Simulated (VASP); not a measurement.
# YP (Pm-3m) in VASP: further runs, part 2 of 2

VASP 6.6.1. The steps go on from the part before.

### 3 Single point, LDA

The input, INCAR:

```
SYSTEM = YP
ALGO     = Normal         ! electronic algorithm
EDIFF    = 1E-6           ! SCF threshold, eV
ENCUT    = 500            ! plane-wave cutoff, eV
GGA_COMPAT= .FALSE.      
ISIF     = 2              ! what is computed and relaxed
ISMEAR   = -1             ! smearing method
LASPH    = .TRUE.         ! aspherical terms in the spheres
LCHARG   = .TRUE.         ! write CHGCAR
LELF     = .TRUE.         ! ELF
LREAL    = .FALSE.        ! projectors in reciprocal space
LVHAR    = .TRUE.       
LWAVE    = .FALSE.        ! write WAVECAR
NBANDS   = 15             ! bands
NELM     = 120            ! most SCF steps
PREC     = Accurate       ! precision mode
SIGMA    = 0.02           ! smearing width, eV
```

The input, KPOINTS:

```
k-points
0
G
  8 8 8
  0 0 0
```

The input, POSCAR:

```
YP
1.0
    3.4760620644      0.0000000000      0.0000000000
    0.0000000000      3.4760620644      0.0000000000
    0.0000000000      0.0000000000      3.4760620644
Y P
1 1
Direct
    0.0000000000      0.0000000000      0.0000000000
    0.5000000000      0.5000000000      0.5000000000
```

Potentials or basis: VASP PAW LDA potentials, release 64 (Y_sv, P).

Launch:

```sh
> cat potpaw_LDA.64/Y_sv/POTCAR potpaw_LDA.64/P/POTCAR > POTCAR
> mpirun -np 1 vasp_std > vasp.out
```

OUTCAR:

```text
SYSTEM = YP
   EDIFF = 1E-6
   ENCUT = 500
   ISIF = 2
   ISMEAR = -1
   LASPH = .TRUE.
   LREAL = .FALSE.
   NELM = 120
   PREC = Accurate

 ion  position               nearest neighbor table
   1  0.000  0.000  0.000-   2 3.01   2 3.01   2 3.01   2 3.01   2 3.01   2 3.01   2 3.01   2 3.01

   2  0.500  0.500  0.500-   1 3.01   1 3.01   1 3.01   1 3.01   1 3.01   1 3.01   1 3.01   1 3.01

  LATTYP: Found a simple cubic cell.
 ALAT       =     3.4760620644

  Lattice vectors:

 A1 = (   3.4760620644,   0.0000000000,   0.0000000000)
 A2 = (   0.0000000000,   3.4760620644,   0.0000000000)
 A3 = (   0.0000000000,   0.0000000000,   3.4760620644)

Analysis of symmetry for initial positions (statically):
=====================================================================
 Subroutine PRICEL returns:
 Original cell was already a primitive cell.

 Routine SETGRP: Setting up the symmetry group for a
 simple cubic supercell.

 Subroutine GETGRP returns: Found 48 space group operations
 (whereof 48 operations were pure point group operations)
 out of a pool of 48 trial point group operations.

[... 176 lines left out ...]
      6       4.6847      2.00000
      7       4.6847      2.00000
      8       5.8116      0.00000
      9       5.8116      0.00000
     10       5.8116      0.00000
     11       9.5452      0.00000
     12       9.5452      0.00000
     13       9.5452      0.00000
     14       9.5601      0.00000
[... 401 lines left out ...]
      2     -17.2969      2.00000
      3     -17.2241      2.00000
      4     -16.8935      2.00000
      5      -3.6880      2.00000
      6       2.0251      2.00000
      7       2.5921      2.00000
      8       5.2576      2.00000
      9       5.7024      0.00095
     10       7.8595      0.00000
     11       7.9581      0.00000
     12      10.3847      0.00000
     13      10.9834      0.00000
     14      12.4222      0.00000
     15      14.6609      0.00000

 [... further k-points ...]

------------------------ aborting loop because EDIFF is reached ----------------------------------------

  FORCE on cell =-STRESS in cart. coord.  units (eV):
  Direction    XX          YY          ZZ          XY          YZ          ZX
  --------------------------------------------------------------------------------------
  -------------------------------------------------------------------------------------
  Total       -1.4498366     -1.4498366     -1.4498366     -0.0000000     -0.0000000     -0.0000000
  in kB      -55.3053406    -55.3053406    -55.3053406     -0.0000000     -0.0000000     -0.0000000
  external PRESSURE =     -55.3053406 kB  Pullay stress =       0.0000000 kB

 VOLUME and BASIS-vectors are now :
 -----------------------------------------------------------------------------
  energy-cutoff  :      500.00
  volume of cell :       42.00
      direct lattice vectors                 reciprocal lattice vectors
     3.476062064  0.000000000  0.000000000     0.287681860  0.000000000  0.000000000
     0.000000000  3.476062064  0.000000000     0.000000000  0.287681860  0.000000000
     0.000000000  0.000000000  3.476062064     0.000000000  0.000000000  0.287681860

 POSITION                                       TOTAL-FORCE (eV/Angst)
 -----------------------------------------------------------------------------------
      0.00000      0.00000      0.00000         0.000000      0.000000      0.000000
      1.73803      1.73803      1.73803         0.000000      0.000000      0.000000
 -----------------------------------------------------------------------------------
    total drift:                               -0.000000      0.000000      0.000000

  FREE ENERGIE OF THE ION-ELECTRON SYSTEM (eV)
  ---------------------------------------------------
  free  energy   TOTEN  =       -15.2711708182 eV

  energy  without entropy=      -15.2697831404  energy(sigma->0) =      -15.27047698
```

OSZICAR:

```text
N       E                     dE             d eps       ncg     rms          rms(c)
DAV:   1     0.416380545797E+02    0.41638E+02   -0.76440E+03  1050   0.979E+02
DAV:   2    -0.144172944538E+02   -0.56055E+02   -0.52234E+02  1436   0.193E+02
DAV:   3    -0.166407830458E+02   -0.22235E+01   -0.22035E+01  1432   0.289E+01
DAV:   4    -0.166968613787E+02   -0.56078E-01   -0.56063E-01  1342   0.481E+00
DAV:   5    -0.166983303791E+02   -0.14690E-02   -0.14690E-02  1365   0.631E-01    0.241E+01
DAV:   6    -0.153261977308E+02    0.13721E+01   -0.15337E+00  1212   0.807E+00    0.202E+01
DAV:   7    -0.152817506620E+02    0.44447E-01   -0.25700E-01  1485   0.300E+00    0.102E+01
DAV:   8    -0.152751001198E+02    0.66505E-02   -0.68459E-02  1281   0.138E+00    0.506E-01
DAV:   9    -0.152725102942E+02    0.25898E-02   -0.13363E-02  1249   0.702E-01    0.342E-01
DAV:  10    -0.152717217064E+02    0.78859E-03   -0.45563E-03  1158   0.523E-01    0.294E-01
DAV:  11    -0.152711661956E+02    0.55551E-03   -0.61163E-04  1171   0.207E-01    0.790E-02
DAV:  12    -0.152711707736E+02   -0.45780E-05   -0.96381E-05  1323   0.651E-02    0.652E-02
DAV:  13    -0.152711708182E+02   -0.44580E-07   -0.15131E-06  1088   0.935E-03
   1 F= -.15271171E+02 E0= -.15270477E+02  d E =-.138768E-02
```

stdout:

```text
POSCAR found type information on POSCAR Y P
 POSCAR found :  2 types and       2 ions
 scaLAPACK will be used
 LDA part: xc-table for (Slater(with rela. corr.)+CA(PZ))
 , standard interpolation
 POSCAR, INCAR and KPOINTS ok, starting setup
 FFT: planning ... GRIDC
 FFT: planning ... GRID_SOFT
 FFT: planning ... GRID
 WAVECAR not read
 entering main loop
```

Run time: 28 s. Hardware: 1 thread of Intel Xeon 8481C, shared host; peak memory 0.17 GiB.

Results:

| Quantity | Value |
| --- | --- |
| Free energy | -15.2712 eV |
| Pressure | -5.5 GPa |
| Band gap on the k mesh | zero (bands 8 and 9 overlap by 0.64 eV) |

Levels at points of the mesh, in eV from the Fermi level:
| k point | band 6 | band 7 | band 8 | band 9 | band 10 | band 11 |
| --- | --- | --- | --- | --- | --- | --- |
| (0.00, 0.00, 0.00) | -0.86 | -0.86 | 0.26 | 0.26 | 0.26 | 4.00 |
| (0.50, 0.00, 0.00) | -5.26 | -0.90 | -0.90 | 0.23 | 4.54 | 5.08 |
| (0.50, 0.50, 0.00) | -2.93 | -2.93 | -0.67 | 1.24 | 2.02 | 2.02 |
| (0.50, 0.50, 0.50) | -4.19 | -4.19 | -4.19 | 4.17 | 4.17 | 4.17 |

Caveat: the cell stands under tension; the structure was generated, so it needn't be the stable form of YP.

### 4 Relaxation of cell and atoms, PBE

This run uses another cell than the first one, of 26.61 Å³/atom.

The input, INCAR:

```
PREC = Accurate ; ENCUT = 500
EDIFF = 1E-7 ; ISMEAR = -1
SIGMA = 0.02 ; LREAL = False
LASPH = True ; NELM = 120
ALGO = Normal ; ISIF = 3
LWAVE = False ; LCHARG = False
GGA = PE ; IBRION = 2
NSW = 80 ; EDIFFG = -0.005
GGA_COMPAT = False ; NELMIN = 4
```

The input, KPOINTS:

```
regular mesh
0
Gamma
  6 6 6
```

The input, POSCAR:

```
YP
1.0
    3.7613804234      0.0000000000      0.0000000000
    0.0000000000      3.7613804234      0.0000000000
    0.0000000000      0.0000000000      3.7613804234
Y P
1 1
Direct
    0.0000000000      0.0000000000      0.0000000000
    0.5000000000      0.5000000000      0.5000000000
```

Potentials or basis: VASP PAW PBE potentials, release 64 (Y_sv, P).

Launch:

```sh
> cat potpaw_PBE.64/Y_sv/POTCAR potpaw_PBE.64/P/POTCAR > POTCAR
> mpirun -np 1 vasp_std > vasp.out
```

It took 40 s on 1 thread of Intel Xeon 8481C, shared host; peak memory 0.18 GiB.

Results (log left out):

| Item | Value |
| --- | --- |
| Free energy | -13.9955 eV |
| Relaxed volume | 20.95 Å³/atom |
| Relaxed cell | a = 3.473 Å, b = 3.473 Å, c = 3.473 Å, α = 90.00°, β = 90.00°, γ = 90.00° |
| Space group after relaxing (to 0.1 Å) | Pm-3m (No. 221) |
| Energy gained by relaxing | 278.5 meV/atom |
| Ionic steps | 3 |
| Pressure after relaxing | 0.0 GPa |
| Band gap on the k mesh | zero (bands 8 and 9 overlap by 0.34 eV) |

The path:
| step | energy change (eV) | largest force (eV/Å) | pressure (GPa) | volume (Å³) |
| --- | --- | --- | --- | --- |
| 1 | 0.0000 | 0.0000 | -12.83 | 53.22 |
| 2 | -0.4672 | 0.0000 | 9.00 | 38.44 |
| 3 | -0.5571 | 0.0000 | -0.03 | 41.89 |

Final structure:
```
Y P
1.0
     3.47302    0.00000    0.00000
     0.00000    3.47302    0.00000
     0.00000    0.00000    3.47302
Y P
1 1
Direct
  0.00000 0.00000 0.00000
  0.50000 0.50000 0.50000
```

Levels at points of the mesh, in eV from the Fermi level:
```tsv
k point	band 5	band 6	band 7	band 8	band 9	band 10	band 11	band 12
(0.00, 0.00, 0.00)	-11.27	-0.92	-0.92	0.13	0.13	0.13	3.91	3.91
(0.50, 0.00, 0.00)	-9.63	-5.38	-1.02	-1.02	0.20	4.46	5.02	5.21
(0.50, 0.50, 0.00)	-9.51	-3.10	-3.10	-0.71	1.11	1.94	1.94	2.87
(0.50, 0.50, 0.50)	-8.13	-4.33	-4.33	-4.33	4.08	4.08	4.08	5.93
```

Caveat: the volume moved by over 15 % at a fixed basis, so the end points are rough; the structure was generated, so it needn't be the stable form of YP; semilocal functionals underestimate gaps, and a narrow one can read as zero.

### 5 Summary

```tsv
task	level	potentials or basis	cell	k mesh	cutoff (eV)	gap on the mesh (eV)	pressure (GPa)
single point	r2SCAN	VASP PAW PBE potentials, release 64 (Y_sv, P)	a = 3.476 Å, 2 atoms	8 × 8 × 8	550	none	0.0
single point	LDA	VASP PAW LDA potentials, release 64 (Y_sv, P)	a = 3.476 Å, 2 atoms	8 × 8 × 8	500	none	-5.5
relaxation of cell and atoms	PBE	VASP PAW PBE potentials, release 64 (Y_sv, P)	relaxed from a = 3.761 Å, 2 atoms	6 × 6 × 6	500	none	0.0
```

Alike in all rows: no spin polarisation; smearing fermi-dirac 0.02 eV.

Caveats: the structure was generated, so it needn't be the stable form of YP; semilocal functionals underestimate gaps, and a narrow one can read as zero (at least some runs); the PAW data sets were made with another functional, which shifts forces and pressure a little (at least some runs); the cell stands under tension (at least some runs); the volume moved by over 15 % at a fixed basis, so the end points are rough (at least some runs).

Total energies depend on the potentials used, so only differences within one code and one set of settings carry meaning.
